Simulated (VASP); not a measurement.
Level of theory: LDA (Ceperley-Alder, Perdew-Zunger), VASP's LDA PAW potentials (set 64) (plane waves; VASP).

The input files of a VASP run:

INCAR:
```
SYSTEM  =  MoS2
PREC  =  Accurate; ENCUT  =  300; LREAL  =  Auto
LASPH  =  .True.
EDIFF  =  1E-6; NELM  =  100; ALGO  =  Normal
LMAXMIX  =  4
ISMEAR  =  1; SIGMA  =  0.1
ISIF  =  2
LWAVE  =  .False.; LCHARG  =  .False.
DIPOL  =  0.5 0.5 0.5
LDIPOL  =  .True.; IDIPOL  =  3
```

### KPOINTS
```
Automatic mesh
0
gamma
  6 2 1
0.5 0.5 0
```

File POSCAR:
```
MoS2
1
    3.2239740000     0.0000000000     0.0000000000
    0.0000000000    13.3378490000     0.0000000000
    0.0000000000     0.0000000000    21.3564000000
Mo S
6 12
Direct
  0.5833330000   0.2500000000   0.3708260000
  0.5833330000   0.7500000000   0.3708260000
  0.0833330000   0.2500000000   0.5000000000
  0.0833330000   0.7500000000   0.5000000000
  0.5833330000   0.2500000000   0.6291700000
  0.5833330000   0.7500000000   0.6291700000
  0.0833330000   0.3677400000   0.4138850000
  0.0833330000   0.6322600000   0.3277710000
  0.0833330000   0.8677400000   0.3277710000
  0.0833330000   0.1322600000   0.4138850000
  0.5833330000   0.3677400000   0.5430550000
  0.5833330000   0.6322600000   0.4569400000
  0.5833330000   0.8677400000   0.4569400000
  0.5833330000   0.1322600000   0.5430550000
  0.0833330000   0.3677400000   0.6722290000
  0.0833330000   0.6322600000   0.5861150000
  0.0833330000   0.8677400000   0.5861150000
  0.0833330000   0.1322600000   0.6722290000
```

POTCAR, in this order: Mo_sv S (LDA.64 set). Program: vasp_std.

Output of the run:

OUTCAR:
```
 ion  position               nearest neighbor table
   1  0.583  0.250  0.371-   7 2.43  10 2.43   7 2.43  10 2.43   3 3.20   3 3.20
   2  0.583  0.750  0.371-  12 2.42  13 2.42   8 2.43   9 2.43   8 2.43   9 2.43   4 3.20   4 3.20
  LATTYP: Found a simple orthorhombic cell.
 ALAT       =     3.2239740000
 B/A-ratio  =     4.1370833015
 C/A-ratio  =     6.6242469697
 Subroutine PRICEL returns:
 Original cell was already a primitive cell.
 Subroutine GETGRP returns: Found  8 space group operations
The static configuration has the point symmetry C_2 .
 The point group associated with its full space group is D_2h.
The dynamic configuration has the point symmetry C_2 .
 Subroutine INISYM returns: Found  8 space group operations
 Subroutine IBZKPT returns following result:
 Found      3 irreducible k-points:

 Following reciprocal coordinates:
            Coordinates               Weight
  0.083333  0.250000  0.000000      4.000000
  0.250000  0.250000  0.000000      4.000000
  0.416667  0.250000  0.000000      4.000000
   k-points           NKPTS =      3   k-points in BZ     NKDIM =      3   number of bands    NBANDS=     93
   number of dos      NEDOS =    301   number of ions     NIONS =     18
   total plane-waves  NPLWV = 181440
...
```

**OSZICAR**
```
       N       E                     dE             d eps       ncg     rms          rms(c)
DAV:   1     0.997611861100E+03    0.99761E+03   -0.64450E+04   718   0.904E+02
DAV:   2    -0.486664486889E+02   -0.10463E+04   -0.10173E+04   708   0.272E+02
DAV:   3    -0.143370204664E+03   -0.94704E+02   -0.92970E+02   628   0.752E+01
DAV:   4    -0.148041784492E+03   -0.46716E+01   -0.46411E+01   764   0.151E+01
DAV:   5    -0.148148194004E+03   -0.10641E+00   -0.10615E+00   724   0.237E+00    0.512E+01
DAV:   6    -0.142069434664E+03    0.60788E+01   -0.10392E+02   652   0.303E+01    0.281E+01
DAV:   7    -0.145572530799E+03   -0.35031E+01   -0.99688E+01   687   0.348E+01    0.215E+01
DAV:   8    -0.138753843733E+03    0.68187E+01   -0.46706E+01   692   0.175E+01    0.160E+01
DAV:   9    -0.135489274672E+03    0.32646E+01   -0.17741E+01   677   0.112E+01    0.687E+00
DAV:  10    -0.135141219413E+03    0.34806E+00   -0.14588E+00   724   0.336E+00    0.392E+00
DAV:  11    -0.135098729501E+03    0.42490E-01   -0.33107E-01   716   0.216E+00    0.270E+00
DAV:  12    -0.135054827004E+03    0.43902E-01   -0.26714E-01   676   0.223E+00    0.184E+00
DAV:  13    -0.135025991475E+03    0.28836E-01   -0.10364E-01   719   0.152E+00    0.896E-01
DAV:  14    -0.135025440563E+03    0.55091E-03   -0.13625E-02   679   0.411E-01    0.467E-01
DAV:  15    -0.135027891952E+03   -0.24514E-02   -0.16305E-02   732   0.263E-01    0.523E-01
DAV:  16    -0.135028657249E+03   -0.76530E-03   -0.20052E-02   727   0.327E-01    0.259E-01
DAV:  17    -0.135029576941E+03   -0.91969E-03   -0.17617E-03   644   0.997E-02    0.127E-01
DAV:  18    -0.135031836186E+03   -0.22592E-02   -0.19143E-03   660   0.787E-02    0.786E-02
DAV:  19    -0.135033192504E+03   -0.13563E-02   -0.30076E-04   644   0.408E-02    0.527E-02
DAV:  20    -0.135034768886E+03   -0.15764E-02   -0.29274E-04   604   0.333E-02    0.415E-02
DAV:  21    -0.135035276048E+03   -0.50716E-03   -0.14517E-04   724   0.235E-02    0.260E-02
DAV:  22    -0.135035706260E+03   -0.43021E-03   -0.54687E-05   548   0.147E-02    0.110E-02
DAV:  23    -0.135035901972E+03   -0.19571E-03   -0.16136E-05   516   0.742E-03    0.675E-03
DAV:  24    -0.135036022208E+03   -0.12024E-03   -0.69112E-06   452   0.452E-03    0.489E-03
DAV:  25    -0.135036108021E+03   -0.85814E-04   -0.59741E-06   452   0.349E-03    0.567E-03
DAV:  26    -0.135036137009E+03   -0.28988E-04   -0.32502E-06   428   0.314E-03    0.215E-03
DAV:  27    -0.135036151141E+03   -0.14132E-04   -0.54069E-07   396   0.163E-03    0.105E-03
DAV:  28    -0.135036155348E+03   -0.42067E-05   -0.10234E-07   348   0.708E-04    0.117E-03
DAV:  29    -0.135036161741E+03   -0.63928E-05   -0.25783E-07   364   0.877E-04    0.408E-04
DAV:  30    -0.135036165700E+03   -0.39591E-05   -0.15078E-07   372   0.593E-04    0.370E-04
DAV:  31    -0.135036166623E+03   -0.92365E-06   -0.36574E-08   332   0.352E-04
   1 F= -.13503617E+03 E0= -.13503494E+03  d E =-.368926E-02
```

**OUTCAR**
```
------------------------ aborting loop because EDIFF is reached ----------------------------------------
  FORCE on cell =-STRESS in cart. coord.  units (eV):
  Direction    XX          YY          ZZ          XY          YZ          ZX
  --------------------------------------------------------------------------------------
  Total      -35.2393549    -24.4123917    -16.0779573     -0.0000000      0.0000000      0.0000000
  in kB      -61.4799008    -42.5907745    -28.0502076     -0.0000000      0.0000000      0.0000000
  external PRESSURE =     -44.0402943 kB  Pullay stress =       0.0000000 kB
  volume of cell :      918.34
      direct lattice vectors                 reciprocal lattice vectors
     3.223974000  0.000000000  0.000000000     0.310176199  0.000000000  0.000000000
     0.000000000 13.337849000  0.000000000     0.000000000  0.074974608  0.000000000
     0.000000000  0.000000000 21.356400000     0.000000000  0.000000000  0.046824371
 POSITION                                       TOTAL-FORCE (eV/Angst)
 -----------------------------------------------------------------------------------
      1.88065      3.33446      7.91951        -0.000000     -0.000000      2.470331
      1.88065     10.00339      7.91951        -0.000000     -0.000000     -0.159813
      0.26866      3.33446     10.67820        -0.000000     -0.000000     -0.263183
      0.26866     10.00339     10.67820        -0.000000     -0.000000      0.263183
      1.88065      3.33446     13.43681        -0.000000     -0.000000      0.159813
      1.88065     10.00339     13.43681        -0.000000     -0.000000     -2.470331
      0.26866      4.90486      8.83909         0.000000     -1.071646     -0.722685
      0.26866      8.43299      7.00001         0.000000      1.058594      0.527747
      0.26866     11.57379      7.00001         0.000000     -1.058594      0.527747
      0.26866      1.76406      8.83909         0.000000      1.071646     -0.722685
      1.88065      4.90486     11.59770        -0.000000     -0.860246      0.055562
      1.88065      8.43299      9.75859        -0.000000      0.860246     -0.055562
      1.88065     11.57379      9.75859        -0.000000     -0.860246     -0.055562
      1.88065      1.76406     11.59770        -0.000000      0.860246      0.055562
      0.26866      4.90486     14.35639         0.000000     -1.058594     -0.527747
      0.26866      8.43299     12.51731         0.000000      1.071646      0.722685
      0.26866     11.57379     12.51731         0.000000     -1.071646      0.722685
      0.26866      1.76406     14.35639         0.000000      1.058594     -0.527747
 -----------------------------------------------------------------------------------
    total drift:                               -0.000000     -0.000000      0.696575
  FREE ENERGIE OF THE ION-ELECTRON SYSTEM (eV)
  ---------------------------------------------------
  free  energy   TOTEN  =      -135.0361666233 eV

  energy  without entropy=     -135.0324773614  energy(sigma->0) =     -135.03493687
```
(Selected blocks of OUTCAR.)

At this cut-off the stress carries a Pulay error, which pulls relaxed volumes low. The cell holds a wide vacuum, so values per volume refer to the whole cell.

The cell is not a flat MoS2 monolayer. The layers stack along b and the vacuum lies along c, so this is a slab cut across the layers: a stack of narrow ribbons with bare, unrelaxed edges, where the largest forces act. It was run without spin polarisation, so edge magnetism was not tried. The parent crystal is a database entry that may be metastable or hypothetical.
